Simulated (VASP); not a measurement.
# CHBrClF: electric field gradients, by functional and GGA

CHBrClF, molecule in box, 5 atoms in the cell.

| Functional | GGA | LASPH | Vzz of C (V/Å²) | Vzz of F (V/Å²) | Vzz of Cl (V/Å²) |
|---|---|---|---|---|---|
| LDA | CA | .True. | -43.22 | 278.31 | 365.80 |
| PBE | PE | .True. | -42.15 | 284.72 | 363.24 |
| PBEsol | PS | .True. | -42.15 | 280.80 | 359.42 |
| RPBE | RP | .True. | -41.50 | 286.71 | 363.45 |
| r2SCAN | default | .True. | -44.04 | 290.32 | 363.39 |
| SCAN | default | .True. | -43.79 | 286.78 | 363.92 |
| PBE | PE | .False. | -41.88 | 282.46 | 361.48 |

## Input of the first row

INCAR:
```
SYSTEM = HCBrClF
GGA = CA ; PREC = Accurate
ENCUT = 600 ; EDIFF = 1E-7
LREAL = .False. ; LASPH = .True.
ALGO = Normal ; NELM = 120
LWAVE = .False. ; LCHARG = .False.
ISMEAR = 0 ; SIGMA = 0.01
LEFG = .True. ; QUAD_EFG = 0 0 -81.65 313 2.86
```

KPOINTS:
```
k-points
0
Gamma
  1 1 1
```

POSCAR:
```
HCBrClF
1.0
   12.0000000000      0.0000000000      0.0000000000
    0.0000000000     12.0000000000      0.0000000000
    0.0000000000      0.0000000000     12.0000000000
F C Cl Br H
1 1 1 1 1
Direct
    0.4594083300      0.5128833300      0.6062791700
    0.5026166700      0.5076250000      0.5035291700
    0.6148250000      0.4141166700      0.5017875000
    0.3873416700      0.4647250000      0.3993875000
    0.5323833300      0.5893833300      0.4783458300
```

Commands:
```
cat potpaw_LDA.64/F/POTCAR potpaw_LDA.64/C/POTCAR potpaw_LDA.64/Cl/POTCAR potpaw_LDA.64/Br/POTCAR potpaw_LDA.64/H/POTCAR > POTCAR
mpirun -np 4 vasp_gam > vasp.out
```

Changes of the last row against the first:
```
- GGA = CA
- LASPH = True
+ GGA = PE
+ LASPH = False
- cat potpaw_LDA.64/F/POTCAR potpaw_LDA.64/C/POTCAR potpaw_LDA.64/Cl/POTCAR potpaw_LDA.64/Br/POTCAR potpaw_LDA.64/H/POTCAR > POTCAR
+ cat potpaw_PBE.64/F/POTCAR potpaw_PBE.64/C/POTCAR potpaw_PBE.64/Cl/POTCAR potpaw_PBE.64/Br/POTCAR potpaw_PBE.64/H/POTCAR > POTCAR
```

VASP 6.6.1 took 24 s on 4 cores (AMD EPYC 9R45 (Zen 5)), a shared host.
